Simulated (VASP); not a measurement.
# ThP (Fm-3m) in VASP: a series of runs

The runs below take ThP through single point, with PBEsol.

Everything below comes from runs of VASP 6.6.1. Logs are shortened: lines on timing, memory, paths and dates and some standing lists are left out, and cuts for length are marked.

## 1. The cell of the first run

Symmetry: Fm-3m, No. 225, cubic system. Conventional cell: a = 5.811 Å, b = 5.811 Å, c = 5.811 Å, α = 90.00°, β = 90.00°, γ = 90.00°. Th (site symmetry m-3m) has 6 P at 2.91 Å within 3.8 Å. Within 3.8 Å of P (site symmetry m-3m) lie 6 Th at 2.91 Å.

## 2. Single point, PBEsol (24.53 Å³/atom)

The input, INCAR:

```
PREC     = Accurate       # precision mode
ENCUT    = 500            # plane-wave cutoff, eV
EDIFF    = 1E-6           # SCF threshold, eV
ISMEAR   = 0              # smearing method
SIGMA    = 0.05           # smearing width, eV
LREAL    = False          # projectors in reciprocal space
LASPH    = True           # aspherical terms in the spheres
NELM     = 200            # most SCF steps
ALGO     = Normal         # electronic algorithm
ISIF     = 2              # what is computed and relaxed
LWAVE    = False          # write WAVECAR
LCHARG   = True           # write CHGCAR
GGA      = PS             # functional
LELF     = True           # ELF
LVHAR    = True         
NBANDS   = 16             # bands
GGA_COMPAT= False        
LMAXMIX  = 6              # l up to which the mixer works
```

The input, KPOINTS:

```
regular mesh
0
Gamma
  10 10 10
```

The input, POSCAR:

```
ThP
1.0
    0.0000000000      2.9056378009      2.9056378009
    2.9056378009      0.0000000000      2.9056378009
    2.9056378009      2.9056378009      0.0000000000
Th P
1 1
Direct
    0.5000000000      0.5000000000      0.5000000000
    0.0000000000      0.0000000000      0.0000000000
```

Potentials or basis: VASP PAW PBE potentials, release 64 (Th, P).

Started as:

```
> cat potpaw_PBE.64/Th/POTCAR potpaw_PBE.64/P/POTCAR > POTCAR
> mpirun -np 1 vasp_std > vasp.out
```

OUTCAR:

```text
PREC = Accurate
   ENCUT = 500
   EDIFF = 1E-6
   ISMEAR = 0
   LREAL = False
   LASPH = True
   NELM = 200
   ISIF = 2
   GGA = PS

 ion  position               nearest neighbor table
   1  0.500  0.500  0.500-   2 2.91   2 2.91   2 2.91   2 2.91   2 2.91   2 2.91
   2  0.000  0.000  0.000-   1 2.91   1 2.91   1 2.91   1 2.91   1 2.91   1 2.91

  LATTYP: Found a face centered cubic cell.
 ALAT       =     5.8112756018

  Lattice vectors:

 A1 = (   0.0000000000,   2.9056378009,   2.9056378009)
 A2 = (   2.9056378009,   0.0000000000,   2.9056378009)
 A3 = (   2.9056378009,   2.9056378009,   0.0000000000)

Analysis of symmetry for initial positions (statically):
=====================================================================
 Subroutine PRICEL returns:
 Original cell was already a primitive cell.

 Routine SETGRP: Setting up the symmetry group for a
 face centered cubic supercell.

 Subroutine GETGRP returns: Found 48 space group operations
 (whereof 48 operations were pure point group operations)
 out of a pool of 48 trial point group operations.

The static configuration has the point symmetry O_h .

Analysis of symmetry for dynamics (positions and initial velocities):
=====================================================================
 Subroutine PRICEL returns:
 Original cell was already a primitive cell.

 Routine SETGRP: Setting up the symmetry group for a
 face centered cubic supercell.

 Subroutine GETGRP returns: Found 48 space group operations
 (whereof 48 operations were pure point group operations)
 out of a pool of 48 trial point group operations.

The dynamic configuration has the point symmetry O_h .

 Subroutine INISYM returns: Found 48 space group operations
 (whereof 48 operations are pure point group operations),
 and found     1 'primitive' translations

----------------------------------------------------------------------------------------

                                     Primitive cell

  volume of cell :      49.0630

  direct lattice vectors                    reciprocal lattice vectors
     0.000000000  2.905637801  2.905637801    -0.172079259  0.172079259  0.172079259
     2.905637801  0.000000000  2.905637801     0.172079259 -0.172079259  0.172079259
     2.905637801  2.905637801  0.000000000     0.172079259  0.172079259 -0.172079259

  length of vectors
     4.109192385  4.109192385  4.109192385     0.298050020  0.298050020  0.298050020

  position of ions in fractional coordinates (direct lattice)
     0.500000000  0.500000000  0.500000000
     0.000000000  0.000000000  0.000000000

  ion indices of the primitive-cell ions
   primitive index   ion index
                 1           1
                 2           2

----------------------------------------------------------------------------------------

 KPOINTS: regular mesh

Automatic generation of k-mesh.
 Grid dimensions read from file:
 generate k-points for:   10   10   10

 Generating k-lattice:

  Cartesian coordinates                     Fractional coordinates (reciprocal lattice)
    -0.017207926  0.017207926  0.017207926     0.100000000  0.000000000  0.000000000
     0.017207926 -0.017207926  0.017207926     0.000000000  0.100000000  0.000000000
     0.017207926  0.017207926 -0.017207926     0.000000000  0.000000000  0.100000000

  Length of vectors
     0.029805002  0.029805002  0.029805002

  Shift w.r.t. Gamma in fractional coordinates (k-lattice)
     0.000000000  0.000000000  0.000000000

 Subroutine IBZKPT returns following result:
 ===========================================

 Found     47 irreducible k-points:

 Following reciprocal coordinates:
            Coordinates               Weight
  0.000000  0.000000  0.000000      1.000000
  0.100000  0.000000  0.000000      8.000000
  0.200000  0.000000  0.000000      8.000000
  0.300000  0.000000  0.000000      8.000000
  0.400000  0.000000  0.000000      8.000000
  0.500000  0.000000  0.000000      4.000000
[... 16 lines left out ...]
  0.300000  0.300000  0.000000      6.000000
  0.400000  0.300000  0.000000     24.000000
 [... further k-points ...]
   k-points           NKPTS =     47   k-points in BZ     NKDIM =     47   number of bands    NBANDS=     16
   number of dos      NEDOS =    301   number of ions     NIONS =      2
   total plane-waves  NPLWV =  27000
   dimension x,y,z NGX =    30 NGY =   30 NGZ =   30
   dimension x,y,z NGXF=    60 NGYF=   60 NGZF=   60
   ions per type =               1   1
   NGX,Y,Z   is equivalent  to a cutoff of  12.14, 12.14, 12.14 a.u.
   NGXF,Y,Z  is equivalent  to a cutoff of  24.27, 24.27, 24.27 a.u.
 SYSTEM =  unknown system
   PREC   = accura    normal or accurate (medium, high low for compatibility)
   ISTART =      0    job   : 0-new  1-cont  2-samecut
   ICHARG =      2    charge: 1-file 2-atom 10-const
   ISPIN  =      1    spin polarized calculation?
   LNONCOLLINEAR =      F non collinear calculations
   LSORBIT =      F    spin-orbit coupling
   LASPH  =      T    aspherical Exc in radial PAW
   ENCUT  =  500.0 eV  36.75 Ry    6.06 a.u.   7.49  7.49  7.49*2*pi/ulx,y,z
   NELM   =    200;   NELMIN=  2; NELMDL= -5     # of ELM steps
   EDIFF  = 0.1E-05   stopping-criterion for ELM
   LREAL  =      F    real-space projection
   EDIFFG = 0.1E-04   stopping-criterion for IOM
   NSW    =      0    number of steps for IOM
   IBRION =     -1    ionic relax: 0-MD 1-quasi-New 2-CG
   NFREE  =      0    steps in history (QN), initial steepest desc. (CG)
   ISIF   =      2    stress and relaxation
   ISYM   =      2    0-nonsym 1-usesym 2-fastsym
   POTIM  = 0.5000    time-step for ionic-motion
   TEBEG  =    0.0;   TEEND  =   0.0 temperature during run
   PSTRESS=    0.0 pullay stress
   NELECT =      17.0000    total number of electrons
   NUPDOWN=      -1.0000    fix difference up-down
   EMIN   =  10.00;   EMAX   =-10.00  energy-range for DOS
   EFERMI =   0.00;   METHOD = LEGACY
   ISMEAR =     0;   SIGMA  =   0.05  broadening in eV -4-tet -1-fermi 0-gaus
   EFERMI_NEDOS =   21; number of points for ismear=-14 and -15
   IALGO  =     38    algorithm
   IMIX   =      4    mixing-type and parameters
     AMIX     =   0.40;   BMIX     =  1.00
     AMIX_MAG =   1.60;   BMIX_MAG =  1.00
  volume/ion in A,a.u.               =      24.53       165.55
  Fermi-wavevector in a.u.,A,eV,Ry     =   1.149846  2.172894 17.988885  1.322146
  Thomas-Fermi vector in A             =   2.286513
   LORBIT       =      0    0 simple, 1 ext, 2 COOP (PROOUT), +10 PAW based schemes
   GGA     = PS    functional components
   LHFCALC =     F    Hartree Fock is set to
   AEXX    =    0.0000 exact exchange contribution
   IVDW    =     0    specifies the selected vdW correction
   LEPSILON=     F    determine dielectric tensor
   LRPA    =     F    only Hartree local field effects (RPA)
 non-spin polarized calculation
 Gauss-broadening in eV      SIGMA  =   0.05
  energy-cutoff  :      500.00
  volume of cell :       49.06
 maximum number of plane-waves:      1266
 NGX is ok and might be reduce to    30
   NGX = 15   NGY = 15   NGZ = 15

 number of electron      16.9999999 magnetization

 Free energy of the ion-electron system (eV)
  ---------------------------------------------------
  ext. energy  EPLUGINS =         0.00000000
  ---------------------------------------------------
  free energy    TOTEN  =       -17.00253350 eV

  energy without entropy =      -17.00038293  energy(sigma->0) =      -17.00145822

 E-fermi :   7.6094     XC(G=0): -10.8092

 val. band max:        7.6074629478   @ k =  -0.3000   0.5000   0.2000
 cond. band min:       7.6265074535   @ k =   0.5000   0.2000   0.0000
 fundamental gap:      0.0190445057
 Fermi energy:         7.6094042870

 k-point     1 :       0.0000    0.0000    0.0000
  band No.  band energies     occupation
      1     -31.9748      2.00000
      2      -9.6528      2.00000
      3      -9.6528      2.00000
      4      -9.6528      2.00000
      5      -3.5014      2.00000
      6       5.9305      2.00000
[... 8 lines left out ...]
     15      10.5119      0.00000
     16      10.5206      0.00000

 k-point     2 :       0.1000    0.0000    0.0000
  band No.  band energies     occupation
      1     -31.9706      2.00000
      2      -9.7788      2.00000
      3      -9.6610      2.00000
      4      -9.6610      2.00000
      5      -3.2856      2.00000
      6       5.4318      2.00000
[... 8 lines left out ...]
     15      10.5245      0.00000
     16      10.5595      0.00000

 k-point     3 :       0.2000    0.0000    0.0000
  band No.  band energies     occupation
      1     -31.9595      2.00000
      2     -10.0799      2.00000
      3      -9.6824      2.00000
      4      -9.6824      2.00000
      5      -2.7306      2.00000
      6       4.4335      2.00000
[... 8 lines left out ...]
     15      10.5347      0.00000
     16      10.6827      0.00000

 k-point     4 :       0.3000    0.0000    0.0000
  band No.  band energies     occupation
      1     -31.9457      2.00000
      2     -10.4085      2.00000
      3      -9.7085      2.00000
      4      -9.7085      2.00000
      5      -2.0331      2.00000
      6       3.4286      2.00000
[... 8 lines left out ...]
     15      10.5474      0.00000
     16      10.9010      0.00000
[... 324 lines left out ...]
 k-point    22 :      -0.2000    0.2000    0.0000
  band No.  band energies     occupation
      1     -31.9410      2.00000
      2     -10.3494      2.00000
      3      -9.9041      2.00000
      4      -9.6953      2.00000
      5      -2.0187      2.00000
      6       3.2882      2.00000
[... 8 lines left out ...]
     15      10.4649      0.00000
     16      10.9797      0.00000

 k-point    23 :       0.3000    0.3000    0.0000
  band No.  band energies     occupation
      1     -31.9363      2.00000
      2     -10.2785      2.00000
      3      -9.8672      2.00000
      4      -9.8672      2.00000
      5      -2.5446      2.00000
      6       3.9176      2.00000
[... 8 lines left out ...]
     15      10.4977      0.00000
     16      11.0576      0.00000

 k-point    24 :       0.4000    0.3000    0.0000
  band No.  band energies     occupation
      1     -31.9275      2.00000
      2     -10.3806      2.00000
      3      -9.9320      2.00000
      4      -9.8998      2.00000
      5      -2.5336      2.00000
      6       4.2760      2.00000
[... 8 lines left out ...]
     15      10.4528      0.00000
     16      11.1935      0.00000

 [... further k-points ...]

------------------------ aborting loop because EDIFF is reached ----------------------------------------

  FORCE on cell =-STRESS in cart. coord.  units (eV):
  Direction    XX          YY          ZZ          XY          YZ          ZX
  --------------------------------------------------------------------------------------
  -------------------------------------------------------------------------------------
  Total       -0.1550658     -0.1550658     -0.1550658      0.0000000      0.0000000      0.0000000
  in kB       -5.0637491     -5.0637491     -5.0637491      0.0000000      0.0000000      0.0000000
  external PRESSURE =      -5.0637491 kB  Pullay stress =       0.0000000 kB

 VOLUME and BASIS-vectors are now :
 -----------------------------------------------------------------------------
  energy-cutoff  :      500.00
  volume of cell :       49.06
      direct lattice vectors                 reciprocal lattice vectors
     0.000000000  2.905637801  2.905637801    -0.172079259  0.172079259  0.172079259
     2.905637801  0.000000000  2.905637801     0.172079259 -0.172079259  0.172079259
     2.905637801  2.905637801  0.000000000     0.172079259  0.172079259 -0.172079259

 POSITION                                       TOTAL-FORCE (eV/Angst)
 -----------------------------------------------------------------------------------
      2.90564      2.90564      2.90564        -0.000000      0.000000      0.000000
      0.00000      0.00000      0.00000         0.000000     -0.000000      0.000000
 -----------------------------------------------------------------------------------
    total drift:                               -0.000000     -0.000000      0.000000

  FREE ENERGIE OF THE ION-ELECTRON SYSTEM (eV)
  ---------------------------------------------------
  free  energy   TOTEN  =       -17.0025334975 eV

  energy  without entropy=      -17.0003829341  energy(sigma->0) =      -17.00145822
```

Run time: 75 s. Hardware: 1 thread of Intel Xeon 8259CL, shared host; peak memory 0.2 GiB.

Results:

```
Free energy            : -17.0025 eV
Pressure               : -0.5 GPa
Band gap on the k mesh : zero (an odd number of electrons rules out a gap without spin polarisation)
```

Levels at points of the mesh, in eV from the Fermi level:
```
           k point  band 7  band 8  band 9  band 10  band 11  band 12
(0.00, 0.00, 0.00)   -1.68   -1.68    0.07     0.07     0.07     1.22
(0.50, 0.00, 0.00)   -3.51   -3.51    1.03     1.64     1.64     2.45
(0.50, 0.50, 0.00)   -1.85   -1.56   -1.56     2.06     2.13     2.37
```

Caveat: the PAW data sets were made with another functional, which shifts forces and pressure a little; spin-orbit coupling is left out, which moves the levels of the heavy elements; an odd number of electrons without spin polarisation forces a metal; a magnetic or distorted state may lie lower.

## 3. Single point, PBEsol (24.40 Å³/atom)

This run uses another cell than the first one, of 24.40 Å³/atom.

The input, INCAR:

```
SYSTEM = ThP
  ALGO = Normal
  EDIFF = 1E-6
  ENCUT = 500
  GGA = PS
  GGA_COMPAT = .False.
  ISIF = 2
  ISMEAR = 0
  LASPH = .True.
  LCHARG = .False.
  LMAXMIX = 6
  LREAL = .False.
  LWAVE = .False.
  NBANDS = 16
  NELM = 200
  PREC = Accurate
  SIGMA = 0.05
```

The input, KPOINTS:

```
k-points
0
Gamma
  10 10 10
  0 0 0
```

The input, POSCAR:

```
ThP
1.0
    0.0000000000      2.9005219563      2.9005219563
    2.9005219563      0.0000000000      2.9005219563
    2.9005219563      2.9005219563      0.0000000000
Th P
1 1
Direct
    0.5000000000      0.5000000000      0.5000000000
    0.0000000000      0.0000000000      0.0000000000
```

Potentials or basis: VASP PAW PBE potentials, release 64 (Th, P).

Started as:

```
> cat potpaw_PBE.64/Th/POTCAR potpaw_PBE.64/P/POTCAR > POTCAR
> mpirun -np 1 vasp_std > vasp.out
```

It took 79 s on 1 thread of Intel Xeon 8259CL, shared host; peak memory 0.2 GiB.

The run converged. Its results:

* Free energy: -17.0028 eV
* Pressure: 0.1 GPa
* Band gap on the k mesh: zero (an odd number of electrons rules out a gap without spin polarisation)

Levels at points of the mesh, in eV from the Fermi level:
```
           k point  band 6  band 7  band 8  band 9  band 10  band 11  band 12  band 13
(0.00, 0.00, 0.00)   -1.68   -1.68   -1.68    0.07     0.07     0.07     1.23     1.23
(0.50, 0.00, 0.00)   -5.29   -3.52   -3.52    1.04     1.66     1.66     2.48     2.48
(0.50, 0.50, 0.00)   -2.18   -1.82   -1.55   -1.55     2.08     2.15     2.39     2.39
```

Caveat: the PAW data sets were made with another functional, which shifts forces and pressure a little; spin-orbit coupling is left out, which moves the levels of the heavy elements; an odd number of electrons without spin polarisation forces a metal; a magnetic or distorted state may lie lower.

## 4. Single point, PBEsol

This run uses another cell than the first one, of 24.98 Å³/atom.

The input, INCAR:

```
ALGO = Normal ; EDIFF = 1E-6
ENCUT = 500 ; GGA = PS
GGA_COMPAT = False ; ISIF = 2
ISMEAR = 0 ; LASPH = True
LCHARG = False ; LMAXMIX = 6
LREAL = False ; LWAVE = False
NBANDS = 16 ; NELM = 200
PREC = Accurate ; SIGMA = 0.05
```

The input, KPOINTS:

```
k-points
0
Gamma
  10 10 10
```

The input, POSCAR:

```
ThP
1.0
    0.0000000000      2.9231792779      2.9231792779
    2.9231792779      0.0000000000      2.9231792779
    2.9231792779      2.9231792779      0.0000000000
Th P
1 1
Direct
    0.5000000000      0.5000000000      0.5000000000
    0.0000000000      0.0000000000      0.0000000000
```

Started as:

```
> cat potpaw_PBE.64/Th/POTCAR potpaw_PBE.64/P/POTCAR > POTCAR
> mpirun -np 1 vasp_std > vasp.out
```

It took 82 s on 1 thread of Intel Xeon 8259CL, shared host; peak memory 0.2 GiB.

It converged, with:

| Quantity | Value |
| --- | --- |
| Free energy | -16.9938 eV |
| Pressure | -2.6 GPa |
| Band gap on the k mesh | zero (an odd number of electrons rules out a gap without spin polarisation) |

Levels at points of the mesh, in eV from the Fermi level:
```csv
k point,band 5,band 6,band 7,band 8,band 9,band 10,band 11,band 12,band 13,band 14
"(0.00, 0.00, 0.00)",-11.07,-1.68,-1.68,-1.68,0.07,0.07,0.07,1.19,1.19,1.26
"(0.50, 0.00, 0.00)",-8.81,-5.23,-3.47,-3.47,1.00,1.60,1.60,2.37,2.37,2.68
"(0.50, 0.50, 0.00)",-10.51,-2.12,-1.92,-1.59,-1.59,1.99,2.06,2.29,2.29,2.63
```

Caveat: the PAW data sets were made with another functional, which shifts forces and pressure a little; spin-orbit coupling is left out, which moves the levels of the heavy elements; an odd number of electrons without spin polarisation forces a metal; a magnetic or distorted state may lie lower.

## 5. The runs side by side

| cell | gap on the mesh (eV) | pressure (GPa) |
| --- | --- | --- |
| a = 4.109 Å, angles 60.0°, 2 atoms | none | -0.5 |
| a = 4.102 Å, angles 60.0°, 2 atoms | none | 0.1 |
| a = 4.134 Å, angles 60.0°, 2 atoms | none | -2.6 |

Alike in all rows: task single point; level PBEsol; potentials or basis VASP PAW PBE potentials, release 64 (Th, P); no spin polarisation; k mesh 10 × 10 × 10; cutoff (eV) 500; smearing gaussian 0.05 eV.

Caveats: the PAW data sets were made with another functional, which shifts forces and pressure a little; spin-orbit coupling is left out, which moves the levels of the heavy elements; an odd number of electrons without spin polarisation forces a metal; a magnetic or distorted state may lie lower.

Total energies depend on the potentials used, so only differences within one code and one set of settings carry meaning.

The gap in the log of VASP goes by the Fermi energy; the results here count the filled bands.